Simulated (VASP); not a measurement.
Ca2TiN2:

```
Ca Ti N
1.0
     3.71795    0.00000    0.00000
    -1.85897    3.21984    0.00000
     0.00000    0.00000    5.64956
Ca Ti N
2 1 2
Cartesian
  1.8590 1.0733 2.2307
  0.0000 2.1466 3.4188
  0.0000 0.0000 0.0000
  1.8590 1.0733 4.3634
  0.0000 2.1466 1.2862
```

The cell was built by a generator and needn't be a form met in nature.

| Property | Result |
| --- | --- |
| Program | VASP 6.6.1 |
| Task | relaxation of cell and atoms |
| Functional | PBE |
| Potentials or basis | VASP PAW PBE potentials, release 64 (Ca_sv, Ti_sv, N) |
| Cutoff | 520 eV |
| k mesh | 4 × 4 × 3 |
| Occupations | gaussian, width 0.15 eV |
| Spin | no spin polarisation |

At the start: pressure 16.6 GPa; volume 13.53 Å³/atom.

Task: How do energy, volume and symmetry change on relaxing?

Result: Over 21 steps the energy falls by 943.3 meV/atom and the volume is 15.05 Å³/atom (+11.3 %); space group P-3m1 (No. 164, to 0.05 Å).

Step by step:
```csv
step,energy change (eV),largest force (eV/Å),pressure (GPa),volume (Å³)
1,0.0000,5.0524,16.57,67.63
2,-1.5632,1.5103,-13.42,82.18
3,-1.6006,1.8220,-10.43,78.39
4,-2.3304,0.8898,0.35,70.57
5,-2.3422,0.9986,3.16,69.46
6,-2.5645,0.8492,3.71,69.80
7,-3.4731,0.5797,8.50,70.20
8,-2.5171,5.8194,25.80,68.37
9,-3.9825,1.0808,12.09,69.97
10,-3.9946,2.6619,16.09,69.56
11,-4.0581,2.0743,14.67,69.72
12,-4.1248,2.2698,13.56,70.28
13,-4.1818,2.8371,10.61,71.76
14,-4.2603,2.6368,9.17,72.26
15,-4.4499,2.0481,5.13,73.76
16,-4.6348,0.9195,-1.10,76.83
17,-4.6434,0.6341,-3.07,77.78
18,-4.6655,0.5212,-3.03,77.35
19,-4.7082,0.2109,-1.29,76.07
20,-4.6806,0.3948,2.92,73.53
21,-4.7164,0.0757,0.10,75.25
```

Final structure:
```xyz
5
Lattice="3.2563 0.0000 0.0000 -1.6281 2.8200 0.0000 0.0000 0.0000 8.1948" Properties=species:S:1:pos:R:3 pbc="T T T"
Ca    1.6281    0.9400    2.5042
Ca    0.0000    1.8800    5.6906
Ti    0.0000    0.0000    0.0000
N     1.6281    0.9400    7.0803
N     0.0000    1.8800    1.1146
```

Caveat: the k mesh is coarse (spacing up to 0.49 Å⁻¹), so the values aren't converged.

Time and hardware: the PBE cell relaxation behind this (5 atoms in its input) took 3.5 min on one MPI rank of Intel Xeon 6975P-C (Granite Rapids). Command: `mpirun -np 1 vasp_std > vasp.out`. The host was shared, so the time is rough.
